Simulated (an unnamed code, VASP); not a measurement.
SmO3 in VASP and in the unnamed code

```
Sm O
1.0
     0.00000    2.83308    2.83308
     2.83308    0.00000    2.83308
     2.83308    2.83308    0.00000
Sm O
1 3
Cartesian
  0.0000 0.0000 0.0000
  1.4165 1.4165 1.4165
  4.2496 4.2496 4.2496
  2.8331 2.8331 2.8331
```

Change from the starting cell: species swapped into the Li3Pt type (Fm-3m, No. 225).

Alike in both runs: functional PBE; k mesh 6 × 6 × 6; occupations gaussian, width 0.1 eV; no spin polarisation.

The unnamed code relaxed the structure, and its values are those at the end. VASP's run is a single point on that final structure, the one shown.

|  | VASP | unnamed code |
| --- | --- | --- |
| version | VASP 6.6.1 | unnamed code |
| potentials or method | VASP PAW PBE potentials, release 64 (Sm, O) | scalar-relativistic, plane waves, PAW |
| plane-wave cutoff (eV) | 520 | 690 |
| valence electrons in the cell | 34 | 29 |

The unnamed code gave:

| Quantity | Value |
| --- | --- |
| gap on the k mesh at the Fermi level (eV) | none |
| pressure (GPa) | -0.4 |

**Question.** What did VASP give for the same quantities?

**Answer.** gap on the k mesh at the Fermi level (eV): none; pressure (GPa): -15.0.

A gap of «none» marks a metal or a gap that the smearing closes. One of these differences is far larger than is usual between the two programs; its cause wasn't traced. With one functional, cell and mesh, what is left measures potentials, basis and numerics. The two sets of potentials don't hold the same shells in valence.

Caveats: so large a pressure means that the cell lies far from this level's equilibrium, or that cutoff or potentials fall short (VASP); the run has no spin polarisation; without U or exact exchange the f levels are misplaced, which can close gaps and shift moments and volumes. Spin polarisation is off, so any magnetic state and its effect on volume and gap are missing. Spin-orbit coupling is left out, which matters for the levels of Sm.

How long it took:

- unnamed code: 4.4 s of wall time on 1 thread of an AMD EPYC 9R45 (Zen 5), started by `dft run input.yaml --threads 1 --pin off --max-ram 2560MiB --backend cpu --events-out ev --progress --plain --runs-dir out`.

Each run was timed once on a shared host, so it is rough. The unnamed code's time covers its whole relaxation, of 5 steps. The unnamed code was a development build. These times show the scale of the cost.
